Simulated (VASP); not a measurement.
Al₃Sc (L1_2) is relaxed at rising pressure, each step from the one before. Symmetry mostly holds the structure type, and other phases were not tried. The k-mesh is the same at every pressure.

Input:

```cif
data_Al3Sc
_chemical_formula_sum 'Sc1 Al3'
_space_group_name_H-M_alt 'P 1'
_space_group_IT_number 1
_cell_length_a 4.07152
_cell_length_b 4.07152
_cell_length_c 4.07152
_cell_angle_alpha 90.000
_cell_angle_beta 90.000
_cell_angle_gamma 90.000
loop_
_space_group_symop_operation_xyz
  'x, y, z'
loop_
_atom_site_label
_atom_site_type_symbol
_atom_site_fract_x
_atom_site_fract_y
_atom_site_fract_z
_atom_site_occupancy
Sc1 Sc 0.00000 0.00000 0.00000 1
Al1 Al 0.00000 0.50000 0.50000 1
Al2 Al 0.50000 0.00000 0.50000 1
Al3 Al 0.50000 0.50000 0.00000 1
```

Computed with PBEsol GGA, VASP's PBE PAW potentials (set 64) (plane waves; VASP). Run with 500 eV cut-off, 8×8×8 Γ-centred mesh, first-order Methfessel-Paxton smearing of 0.10 eV, potentials Sc_sv Al.

```tsv
P (GPa)	V (Å³/atom)	H − H(0) (eV/atom)	space group	gap on the mesh (eV)	k-mesh
0	16.87	0.000	Pm-3m	0.00	8×8×8
5	___	___	Pm-3m	0.00	8×8×8
10	15.44	1.006	Pm-3m	0.00	8×8×8
20	14.44	1.936	Pm-3m	0.00	8×8×8
30	13.65	2.812	Pm-3m	0.00	8×8×8
45	___	___	Pm-3m	0.00	8×8×8
```

Question: Some entries are withheld; supply them.

Answer: 
- 5, V (Å³/atom): 16.08
- 5, H − H(0) (eV/atom): 0.514
- 45, V (Å³/atom): 12.76
- 45, H − H(0) (eV/atom): 4.046

The compound is Al3Sc in the L1_2 structure.
